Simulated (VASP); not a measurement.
Method: PBE GGA, VASP's PBE PAW potentials (set 64) (plane waves; VASP).

Input for VASP

**KPOINTS**
```
Automatic
0
Gamma
 7 7 7
```

### INCAR
```
ALGO=Normal
EDIFF=1E-7
ENCUT=520
GGA=PE
ISIF=2
ISMEAR=-5
LASPH=.TRUE.
LCHARG=.TRUE.
LEFG=.TRUE.
LORBIT=11
LREAL=.FALSE.
LWAVE=.FALSE.
NEDOS=601
NELM=100
PREC=Accurate
SYSTEM=Na2S
```

**POSCAR**
```
Na2S
1
    0.0000000000     3.2820088484     3.2820088484
    3.2820088484    -0.0000000000     3.2820088484
    3.2820088484     3.2820088484     0.0000000000
Na S
2 1
Direct
  0.2500000000   0.2500000000   0.2500000000
  0.7500000000   0.7500000000   0.7500000000
  0.0000000000   0.0000000000   1.0000000000
```

POTCAR, in this order: Na_pv S (PBE.64 set). Program: vasp_std.

The run wrote:

File OSZICAR:
```
       N       E                     dE             d eps       ncg     rms          rms(c)
DAV:   1     0.142728035715E+03    0.14273E+03   -0.10599E+04   560   0.148E+03
DAV:   2     0.140306474614E+01   -0.14132E+03   -0.13860E+03   584   0.365E+02
DAV:   3    -0.105963169269E+02   -0.11999E+02   -0.11938E+02   680   0.102E+02
DAV:   4    -0.108250749930E+02   -0.22876E+00   -0.22854E+00   686   0.152E+01
DAV:   5    -0.108293554856E+02   -0.42805E-02   -0.42802E-02   698   0.211E+00    0.369E+00
DAV:   6    -0.100175939410E+02    0.81176E+00   -0.18041E+00   634   0.663E+00    0.295E+00
DAV:   7    -0.996530755095E+01    0.52286E-01   -0.23663E-01   634   0.245E+00    0.194E+00
DAV:   8    -0.997441833258E+01   -0.91108E-02   -0.18783E-02   590   0.129E+00    0.601E-01
DAV:   9    -0.997434141487E+01    0.76918E-04   -0.40573E-04   728   0.184E-01    0.479E-01
DAV:  10    -0.997614459302E+01   -0.18032E-02   -0.48039E-03   578   0.441E-01    0.178E-01
DAV:  11    -0.997613348914E+01    0.11104E-04   -0.14006E-04   698   0.105E-01    0.798E-02
DAV:  12    -0.997616322598E+01   -0.29737E-04   -0.93046E-05   590   0.799E-02    0.392E-02
DAV:  13    -0.997616485907E+01   -0.16331E-05   -0.64682E-06   620   0.186E-02    0.110E-02
DAV:  14    -0.997616455984E+01    0.29923E-06   -0.12639E-06   682   0.101E-02    0.208E-03
DAV:  15    -0.997616459503E+01   -0.35190E-07   -0.31194E-07   602   0.326E-03
   1 F= -.99761646E+01 E0= -.99761646E+01  d E =0.000000E+00
```

File OUTCAR:
```
------------------------ aborting loop because EDIFF is reached ----------------------------------------
  FORCE on cell =-STRESS in cart. coord.  units (eV):
  Direction    XX          YY          ZZ          XY          YZ          ZX
  --------------------------------------------------------------------------------------
  Total        0.0305252      0.0305252      0.0305252      0.0000000     -0.0000000      0.0000000
  in kB        0.6917026      0.6917026      0.6917026      0.0000000     -0.0000000      0.0000000
  external PRESSURE =       0.6917026 kB  Pullay stress =       0.0000000 kB
  volume of cell :       70.70
      direct lattice vectors                 reciprocal lattice vectors
     0.000000000  3.282008848  3.282008848    -0.152345720  0.152345720  0.152345720
     3.282008848  0.000000000  3.282008848     0.152345720 -0.152345720  0.152345720
     3.282008848  3.282008848  0.000000000     0.152345720  0.152345720 -0.152345720
 POSITION                                       TOTAL-FORCE (eV/Angst)
 -----------------------------------------------------------------------------------
      1.64100      1.64100      1.64100        -0.000000     -0.000000     -0.000000
      4.92301      4.92301      4.92301         0.000000      0.000000      0.000000
      0.00000      0.00000      0.00000        -0.000000      0.000000     -0.000000
 -----------------------------------------------------------------------------------
    total drift:                                0.000000      0.000000      0.000000
  FREE ENERGIE OF THE ION-ELECTRON SYSTEM (eV)
  ---------------------------------------------------
  free  energy   TOTEN  =        -9.9761645950 eV

  energy  without entropy=       -9.9761645950  energy(sigma->0) =       -9.97616460

 total charge

# of ion       s       p       d       tot
------------------------------------------
    1        0.065   5.986   0.000   6.052
    2        0.065   5.986   0.000   6.052
    3        1.311   2.428   0.000   3.739
--------------------------------------------------
tot          1.441  14.401   0.000  15.842

 Electric field gradients after diagonalization (V/A^2)
 (convention: |V_zz| > |V_xx| > |V_yy|)
----------------------------------------------------------------------
 ion       V_xx      V_yy      V_zz     asymmetry (V_yy - V_xx)/ V_zz
----------------------------------------------------------------------
   1      -0.002    -0.002     0.005       0.000
   2      -0.002    -0.002     0.005       0.000
   3       0.000     0.000    -0.000       0.000
```
(Selected blocks of OUTCAR.)

The compound is Na2S in the antifluorite structure. It was relaxed first.
